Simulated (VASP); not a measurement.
VASP input:

POSCAR:
```
ZrB2
1
    1.6167000000    -2.8002070000     0.0000000000
    1.6167000000     2.8002070000     0.0000000000
    0.0000000000     0.0000000000     3.6006000000
Zr B
1 2
Direct
  0.0000000000   0.0000000000   0.0000000000
  0.3333330000   0.6666670000   0.5000000000
  0.6666670000   0.3333330000   0.5000000000
```

### INCAR
```
SYSTEM = ZrB2
PREC = Accurate
ENCUT = 520
EDIFF = 1E-6
NELM = 25
ALGO = VeryFast
LREAL = .FALSE.
LASPH = .TRUE.
ISMEAR = 1
SIGMA = 0.1
GGA = PE
LMAXMIX = 4
LWAVE = .FALSE.
LCHARG = .FALSE.
ISIF = 2
HFSCREEN = 0.2
AEXX = 0.25
LHFCALC = .TRUE.
PRECFOCK = Fast
ISYM = 3
```

KPOINTS:
```
Automatic mesh
0
Gamma
2 2 2
0 0 0
```

POTCAR, in this order: Zr_sv B (PBE.64 set). Program: vasp_std.

Task: Does this input run properly? What does VASP do?

Result: There is a fault: a hybrid functional was run with ALGO = VeryFast. The run did not converge; its last values are not results. Against the sound run, the energy per atom (σ→0) rises by 29.087 eV/atom; the pressure decreases by 84.28 GPa.

**standard output**
```
 POSCAR found type information on POSCAR ZrB
 POSCAR found :  2 types and       3 ions
 Reading from existing POTCAR
 Reading from existing POTCAR
 LDA part: xc-table for (Slater+PW92), standard interpolation
 POSCAR, INCAR and KPOINTS ok, starting setup
 WAVECAR not read
 entering main loop
       N       E                     dE             d eps       ncg     rms          rms(c)
RMM:   1    -0.560321834671E+03   -0.56032E+03   -0.70597E+03    52   0.114E+03
RMM:   2    -0.726585725556E+03   -0.16626E+03   -0.19269E+03    52   0.295E+02
RMM:   3    -0.735119803205E+03   -0.85341E+01   -0.40060E+02    52   0.136E+02
RMM:   4    -0.738578980823E+03   -0.34592E+01   -0.74732E+01    52   0.655E+01
RMM:   5    -0.740114397926E+03   -0.15354E+01   -0.25570E+01    52   0.359E+01
RMM:   6    -0.740448430509E+03   -0.33403E+00   -0.14464E+01    52   0.253E+01
RMM:   7    -0.739279580890E+03    0.11688E+01   -0.11572E+01    52   0.223E+01
RMM:   8    -0.739111791139E+03    0.16779E+00   -0.73318E+00    52   0.171E+01
RMM:   9    -0.738999961544E+03    0.11183E+00   -0.21587E+00   168   0.132E+01
RMM:  10    -0.738961843111E+03    0.38118E-01   -0.80774E-02   166   0.730E+00
RMM:  11    -0.738948963331E+03    0.12880E-01   -0.34284E-01   174   0.684E+00
RMM:  12    -0.738935202243E+03    0.13761E-01   -0.15624E-01   173   0.632E+00    0.169E+01
RMM:  13     0.596945007670E+02    0.79863E+03   -0.15011E+01   192   0.313E+01    0.170E+01
RMM:  14     0.590835917630E+02   -0.61091E+00   -0.37413E+00   181   0.132E+01    0.647E+00
RMM:  15     0.593668645230E+02    0.28327E+00   -0.30261E-01   162   0.843E+00    0.334E+00
RMM:  16     0.594036399716E+02    0.36775E-01   -0.49489E-01   168   0.670E+00    0.129E+00
RMM:  17     0.594590416526E+02    0.55402E-01   -0.10522E-01   169   0.666E+00    0.808E-01
RMM:  18     0.594631203984E+02    0.40787E-02   -0.25425E-01   175   0.575E+00    0.371E-01
RMM:  19     0.594939393673E+02    0.30819E-01   -0.18430E-01   182   0.611E+00    0.331E-01
RMM:  20     0.594907984613E+02   -0.31409E-02   -0.18522E-01   185   0.540E+00    0.199E-01
RMM:  21     0.595075694812E+02    0.16771E-01   -0.15712E-01   187   0.579E+00    0.179E-01
RMM:  22     0.594953029517E+02   -0.12267E-01   -0.18170E-01   189   0.532E+00    0.103E-01
RMM:  23     0.595075462763E+02    0.12243E-01   -0.15771E-01   191   0.568E+00    0.123E-01
RMM:  24     0.595004860102E+02   -0.70603E-02   -0.16452E-01   189   0.531E+00    0.588E-02
RMM:  25     0.595074295446E+02    0.69435E-02   -0.16049E-01   192   0.562E+00

 -----------------------------------------------------------------------------
|                                                                             |
|           W    W    AA    RRRRR   N    N  II  N    N   GGGG   !!!           |
|           W    W   A  A   R    R  NN   N  II  NN   N  G    G  !!!           |
|           W    W  A    A  R    R  N N  N  II  N N  N  G       !!!           |
|           W WW W  AAAAAA  RRRRR   N  N N  II  N  N N  G  GGG   !            |
|           WW  WW  A    A  R   R   N   NN  II  N   NN  G    G                |
|           W    W  A    A  R    R  N    N  II  N    N   GGGG   !!!           |
|                                                                             |
|     The electronic self-consistency was not achieved in the given           |
|     number of steps (NELM). The forces and other quantities evaluated       |
|     might not be reliable so examine the results carefully. If you find     |
|     spurious results, we suggest increasing NELM, if you were close to      |
|     convergence or switching to a different ALGO or adjusting the           |
|     density mixing parameters otherwise.                                    |
|                                                                             |
 -----------------------------------------------------------------------------

   1 F= 0.59507430E+02 E0= 0.59508690E+02  d E =-.378263E-02
```

OUTCAR:
```
------------------------ aborting loop EDIFF was not reached (unconverged)  ----------------------------
  FORCE on cell =-STRESS in cart. coord.  units (eV):
  Direction    XX          YY          ZZ          XY          YZ          ZX
  --------------------------------------------------------------------------------------
  Total      -18.7528338    -18.7528400    -24.1706900      0.0000000      0.0000000      0.0000000
  in kB     -921.6224386   -921.6227410  -1187.8871440      0.0000000      0.0000000      0.0000000
  external PRESSURE =   -1010.3774412 kB  Pullay stress =       0.0000000 kB
  volume of cell :       32.60
      direct lattice vectors                 reciprocal lattice vectors
     1.616700000 -2.800207000  0.000000000     0.309271974 -0.178558228  0.000000000
     1.616700000  2.800207000  0.000000000     0.309271974  0.178558228  0.000000000
     0.000000000  0.000000000  3.600600000     0.000000000  0.000000000  0.277731489
 POSITION                                       TOTAL-FORCE (eV/Angst)
 -----------------------------------------------------------------------------------
      0.00000      0.00000      0.00000        -0.000000     -0.000000      0.000000
      1.61670      0.93340      1.80030         0.000000     -0.000000      0.000000
      1.61670     -0.93340      1.80030         0.000000      0.000000      0.000000
 -----------------------------------------------------------------------------------
    total drift:                                0.067573      0.027886      0.033144
  FREE ENERGIE OF THE ION-ELECTRON SYSTEM (eV)
  ---------------------------------------------------
  free  energy   TOTEN  =        59.5074295446 eV

  energy  without entropy=       59.5112121796  energy(sigma->0) =       59.50869042

  exchange ACFDT corr.  =        -0.03977043  see jH, gK, PRB 81, 115126
```
(Selected blocks of OUTCAR.)

To mend it, set ALGO = Normal and raise NELM to 100: the mended run takes 30 electronic steps, more than the 25 allowed here.

The mended run (HSE06 screened hybrid, plane waves, VASP's PBE PAW potentials (set 64)) converges, and its OSZICAR ends with
```
   1 F= -.27753512E+02 E0= -.27753753E+02  d E =0.724738E-03
```

The compound is ZrB2 in the AlB2 type structure. The cell was not relaxed at this level.
